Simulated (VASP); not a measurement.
# IrOs3 (Pm-3m) in VASP: single point with PBEsol

Aim: the single point of IrOs3 with PBEsol.

Everything below comes from runs of VASP 6.6.1. Logs are shortened: lines on timing, memory, paths and dates and some standing lists are left out, and cuts for length are marked.

## Step 1: The cell of the first run

Symmetry: Pm-3m, No. 221, cubic system. Conventional cell: a = 3.820 Å, b = 3.820 Å, c = 3.820 Å, α = 90.00°, β = 90.00°, γ = 90.00°. Within 3.6 Å of Ir (site symmetry m-3m) lie 12 Os at 2.70 Å. Within 3.6 Å of Os (site symmetry 4/mmm) lie 4 Ir at 2.70 Å and 8 Os at 2.70 Å.

## Step 2: Single point, PBEsol

The input, INCAR:

```
  PREC = Accurate
  ENCUT = 600
  EDIFF = 1E-6
  ISMEAR = 1
  SIGMA = 0.05
  LREAL = False
  LASPH = True
  NELM = 120
  ALGO = Normal
  ISIF = 2
  LWAVE = False
  LCHARG = False
  GGA = PS
  NBANDS = 24
  GGA_COMPAT = False
```

The input, KPOINTS:

```
regular mesh
0
Gamma
  7 7 7
```

The input, POSCAR:

```
IrOs3
1.0
    3.8200414728      0.0000000000      0.0000000000
    0.0000000000      3.8200414728      0.0000000000
    0.0000000000      0.0000000000      3.8200414728
Ir Os
1 3
Direct
    0.0000000000      0.0000000000      0.0000000000
    0.0000000000      0.5000000000      0.5000000000
    0.5000000000      0.0000000000      0.5000000000
    0.5000000000      0.5000000000      0.0000000000
```

Potentials or basis: VASP PAW PBE potentials, release 64 (Ir, Os).

The run is started by

```console
> cat potpaw_PBE.64/Ir/POTCAR potpaw_PBE.64/Os/POTCAR > POTCAR
> mpirun -np 1 vasp_std > vasp.out
```

OUTCAR:

```text
PREC = Accurate
   ENCUT = 600
   EDIFF = 1E-6
   ISMEAR = 1
   LREAL = False
   LASPH = True
   NELM = 120
   ISIF = 2
   GGA = PS

 ion  position               nearest neighbor table
   1  0.000  0.000  0.000-   2 2.70   3 2.70   4 2.70   2 2.70   3 2.70   2 2.70   4 2.70   2 2.70
                             3 2.70   4 2.70   3 2.70   4 2.70
   2  0.000  0.500  0.500-   1 2.70   3 2.70   4 2.70   1 2.70   4 2.70   1 2.70   3 2.70   1 2.70
                             3 2.70   4 2.70   4 2.70   3 2.70
   3  0.500  0.000  0.500-   1 2.70   2 2.70   4 2.70   1 2.70   4 2.70   2 2.70   4 2.70   4 2.70
                             1 2.70   2 2.70   1 2.70   2 2.70
   4  0.500  0.500  0.000-   1 2.70   2 2.70   3 2.70   2 2.70   3 2.70   1 2.70   3 2.70   3 2.70
                             1 2.70   2 2.70   2 2.70   1 2.70

  LATTYP: Found a simple cubic cell.
 ALAT       =     3.8200414728

  Lattice vectors:

 A1 = (   3.8200414728,   0.0000000000,   0.0000000000)
 A2 = (   0.0000000000,   3.8200414728,   0.0000000000)
 A3 = (   0.0000000000,   0.0000000000,   3.8200414728)

Analysis of symmetry for initial positions (statically):
=====================================================================
 Subroutine PRICEL returns:
 Original cell was already a primitive cell.

 Routine SETGRP: Setting up the symmetry group for a
 simple cubic supercell.

 Subroutine GETGRP returns: Found 48 space group operations
 (whereof 48 operations were pure point group operations)
 out of a pool of 48 trial point group operations.

The static configuration has the point symmetry O_h .

Analysis of symmetry for dynamics (positions and initial velocities):
=====================================================================
 Subroutine PRICEL returns:
 Original cell was already a primitive cell.

 Routine SETGRP: Setting up the symmetry group for a
 simple cubic supercell.

 Subroutine GETGRP returns: Found 48 space group operations
 (whereof 48 operations were pure point group operations)
 out of a pool of 48 trial point group operations.

The dynamic configuration has the point symmetry O_h .

 Subroutine INISYM returns: Found 48 space group operations
 (whereof 48 operations are pure point group operations),
 and found     1 'primitive' translations

----------------------------------------------------------------------------------------

                                     Primitive cell

  volume of cell :      55.7448

  direct lattice vectors                    reciprocal lattice vectors
     3.820041473  0.000000000  0.000000000     0.261777263  0.000000000  0.000000000
     0.000000000  3.820041473  0.000000000     0.000000000  0.261777263  0.000000000
     0.000000000  0.000000000  3.820041473     0.000000000  0.000000000  0.261777263

  length of vectors
     3.820041473  3.820041473  3.820041473     0.261777263  0.261777263  0.261777263

  position of ions in fractional coordinates (direct lattice)
     0.000000000  0.000000000  0.000000000
     0.000000000  0.500000000  0.500000000
     0.500000000  0.000000000  0.500000000
     0.500000000  0.500000000  0.000000000

  ion indices of the primitive-cell ions
   primitive index   ion index
                 1           1
                 2           2
                 3           3
                 4           4

----------------------------------------------------------------------------------------

 KPOINTS: regular mesh

Automatic generation of k-mesh.
 Grid dimensions read from file:
 generate k-points for:    7    7    7

 Generating k-lattice:

  Cartesian coordinates                     Fractional coordinates (reciprocal lattice)
     0.037396752  0.000000000  0.000000000     0.142857143  0.000000000  0.000000000
     0.000000000  0.037396752  0.000000000     0.000000000  0.142857143  0.000000000
     0.000000000  0.000000000  0.037396752     0.000000000  0.000000000  0.142857143

  Length of vectors
     0.037396752  0.037396752  0.037396752

  Shift w.r.t. Gamma in fractional coordinates (k-lattice)
     0.000000000  0.000000000  0.000000000

 Subroutine IBZKPT returns following result:
 ===========================================

 Found     20 irreducible k-points:

 Following reciprocal coordinates:
            Coordinates               Weight
  0.000000  0.000000  0.000000      1.000000
  0.142857  0.000000  0.000000      6.000000
  0.285714  0.000000  0.000000      6.000000
  0.428571  0.000000  0.000000      6.000000
  0.142857  0.142857  0.000000     12.000000
  0.285714  0.142857  0.000000     24.000000
[... 12 lines left out ...]
  0.428571  0.428571  0.285714     24.000000
  0.428571  0.428571  0.428571      8.000000
   k-points           NKPTS =     20   k-points in BZ     NKDIM =     20   number of bands    NBANDS=     24
   number of dos      NEDOS =    301   number of ions     NIONS =      4
   total plane-waves  NPLWV =  32768
   dimension x,y,z NGX =    32 NGY =   32 NGZ =   32
   dimension x,y,z NGXF=    64 NGYF=   64 NGZF=   64
   ions per type =               1   3
   NGX,Y,Z   is equivalent  to a cutoff of  13.93, 13.93, 13.93 a.u.
   NGXF,Y,Z  is equivalent  to a cutoff of  27.85, 27.85, 27.85 a.u.
 SYSTEM =  unknown system
   PREC   = accura    normal or accurate (medium, high low for compatibility)
   ISTART =      0    job   : 0-new  1-cont  2-samecut
   ICHARG =      2    charge: 1-file 2-atom 10-const
   ISPIN  =      1    spin polarized calculation?
   LNONCOLLINEAR =      F non collinear calculations
   LSORBIT =      F    spin-orbit coupling
   LASPH  =      T    aspherical Exc in radial PAW
   ENCUT  =  600.0 eV  44.10 Ry    6.64 a.u.   7.63  7.63  7.63*2*pi/ulx,y,z
   NELM   =    120;   NELMIN=  2; NELMDL= -5     # of ELM steps
   EDIFF  = 0.1E-05   stopping-criterion for ELM
   LREAL  =      F    real-space projection
[... 7 lines left out ...]
   TEBEG  =    0.0;   TEEND  =   0.0 temperature during run
   PSTRESS=    0.0 pullay stress
   NELECT =      33.0000    total number of electrons
   NUPDOWN=      -1.0000    fix difference up-down
   EMIN   =  10.00;   EMAX   =-10.00  energy-range for DOS
   EFERMI =   0.00;   METHOD = LEGACY
   ISMEAR =     1;   SIGMA  =   0.05  broadening in eV -4-tet -1-fermi 0-gaus
   EFERMI_NEDOS =   21; number of points for ismear=-14 and -15
   IALGO  =     38    algorithm
   IMIX   =      4    mixing-type and parameters
     AMIX     =   0.40;   BMIX     =  1.00
     AMIX_MAG =   1.60;   BMIX_MAG =  1.00
  volume/ion in A,a.u.               =      13.94        94.05
  Fermi-wavevector in a.u.,A,eV,Ry     =   1.374605  2.597628 25.708755  1.889540
  Thomas-Fermi vector in A             =   2.500017
   LORBIT       =      0    0 simple, 1 ext, 2 COOP (PROOUT), +10 PAW based schemes
   GGA     = PS    functional components
   LHFCALC =     F    Hartree Fock is set to
   AEXX    =    0.0000 exact exchange contribution
   IVDW    =     0    specifies the selected vdW correction
   LEPSILON=     F    determine dielectric tensor
   LRPA    =     F    only Hartree local field effects (RPA)
 non-spin polarized calculation
 Methfessel and Paxton  Order N= 1 SIGMA  =   0.05
  energy-cutoff  :      600.00
  volume of cell :       55.74
 maximum number of plane-waves:      1875
 NGX is ok and might be reduce to    32
   NGX = 15   NGY = 15   NGZ = 15

 number of electron      33.0000003 magnetization

 Free energy of the ion-electron system (eV)
  ---------------------------------------------------
  ext. energy  EPLUGINS =         0.00000000
  ---------------------------------------------------
  free energy    TOTEN  =       -46.25402365 eV

  energy without entropy =      -46.25438716  energy(sigma->0) =      -46.25414482

 E-fermi :   9.5780     XC(G=0): -14.1780

 val. band max:        9.5471327184   @ k =   0.2857   0.1429   0.0000
 cond. band min:       9.6250248095   @ k =   0.2857   0.2857   0.0000
 fundamental gap:      0.0778920911
 Fermi energy:         9.5779988612

 k-point     1 :       0.0000    0.0000    0.0000
  band No.  band energies     occupation
      1      -1.4660      2.00000
      2       1.7479      2.00000
      3       1.7479      2.00000
      4       1.8009      2.00000
      5       2.4479      2.00000
      6       2.4479      2.00000
[... 16 lines left out ...]
     23      12.7109      0.00000
     24      12.7109      0.00000

 k-point     2 :       0.1429    0.0000    0.0000
  band No.  band energies     occupation
      1      -1.1491      2.00000
      2       1.9018      2.00000
      3       1.9938      2.00000
      4       2.0442      2.00000
      5       2.5898      2.00000
      6       2.6748      2.00000
[... 16 lines left out ...]
     23      14.4007      0.00000
     24      14.4007      0.00000

 k-point     3 :       0.2857    0.0000    0.0000
  band No.  band energies     occupation
      1      -0.2515      2.00000
      2       2.1851      2.00000
      3       2.6452      2.00000
      4       2.7303      2.00000
      5       3.0030      2.00000
      6       3.3455      2.00000
[... 16 lines left out ...]
     23      16.6521      0.00000
     24      16.6521      0.00000

 k-point     4 :       0.4286    0.0000    0.0000
  band No.  band energies     occupation
      1       1.0099      2.00000
      2       2.0471      2.00000
      3       3.3366      2.00000
      4       3.4944      2.00000
      5       3.6363      2.00000
      6       4.4257      2.00000
[... 16 lines left out ...]
     23      18.5472      0.00000
     24      18.6869      0.00000

 k-point     5 :       0.1429    0.1429    0.0000
  band No.  band energies     occupation
      1      -0.8456      2.00000
      2       2.1445      2.00000
      3       2.1584      2.00000
      4       2.2235      2.00000
      5       2.8023      2.00000
      6       2.8151      2.00000
[... 343 lines left out ...]
 k-point    18 :       0.4286    0.2857    0.2857
  band No.  band energies     occupation
      1       1.7137      2.00000
      2       2.3402      2.00000
      3       2.8469      2.00000
      4       2.8783      2.00000
      5       4.8604      2.00000
      6       5.0194      2.00000
[... 16 lines left out ...]
     23      14.9148      0.00000
     24      14.9156      0.00000

 k-point    19 :       0.4286    0.4286    0.2857
  band No.  band energies     occupation
      1       1.8425      2.00000
      2       2.2292      2.00000
      3       2.2545      2.00000
      4       2.4137      2.00000
      5       5.3342      2.00000
      6       5.5488      2.00000
[... 16 lines left out ...]
     23      13.2466      0.00000
     24      13.9719      0.00000

 k-point    20 :       0.4286    0.4286    0.4286
  band No.  band energies     occupation
      1       1.6468      2.00000
      2       1.8268      2.00000
      3       1.8593      2.00000
      4       1.8593      2.00000
      5       5.7632      2.00000
      6       5.7632      2.00000
[... 16 lines left out ...]
     23      12.4854      0.00000
     24      12.4854      0.00000

------------------------ aborting loop because EDIFF is reached ----------------------------------------

  FORCE on cell =-STRESS in cart. coord.  units (eV):
  Direction    XX          YY          ZZ          XY          YZ          ZX
  --------------------------------------------------------------------------------------
  -------------------------------------------------------------------------------------
  Total        0.2867494      0.2867494      0.2867494     -0.0000000     -0.0000000     -0.0000000
  in kB        8.2415505      8.2415505      8.2415505     -0.0000000     -0.0000000     -0.0000000
  external PRESSURE =       8.2415505 kB  Pullay stress =       0.0000000 kB

 VOLUME and BASIS-vectors are now :
 -----------------------------------------------------------------------------
  energy-cutoff  :      600.00
  volume of cell :       55.74
      direct lattice vectors                 reciprocal lattice vectors
     3.820041473  0.000000000  0.000000000     0.261777263  0.000000000  0.000000000
     0.000000000  3.820041473  0.000000000     0.000000000  0.261777263  0.000000000
     0.000000000  0.000000000  3.820041473     0.000000000  0.000000000  0.261777263

 POSITION                                       TOTAL-FORCE (eV/Angst)
 -----------------------------------------------------------------------------------
      0.00000      0.00000      0.00000         0.000000      0.000000      0.000000
      0.00000      1.91002      1.91002         0.000000      0.000000      0.000000
      1.91002      0.00000      1.91002         0.000000      0.000000      0.000000
      1.91002      1.91002      0.00000         0.000000      0.000000      0.000000
 -----------------------------------------------------------------------------------
    total drift:                                0.000000     -0.000000     -0.000000

  FREE ENERGIE OF THE ION-ELECTRON SYSTEM (eV)
  ---------------------------------------------------
  free  energy   TOTEN  =       -46.2540236505 eV

  energy  without entropy=      -46.2543871573  energy(sigma->0) =      -46.25414482
```

Wall time 22 s (1 thread of Intel Xeon (Emerald Rapids), shared host); peak memory 0.19 GiB.

Results:

```yaml
Free_energy: -46.2540 eV
Pressure: 0.8 GPa
Band_gap_on_the_k_mesh: zero (an odd number of electrons rules out a gap without spin polarisation)
```

Caveat: the PAW data sets were made with another functional, which shifts forces and pressure a little; spin-orbit coupling is left out, which moves the levels of the heavy elements.

The gap in the log of VASP goes by the Fermi energy; the results here count the filled bands.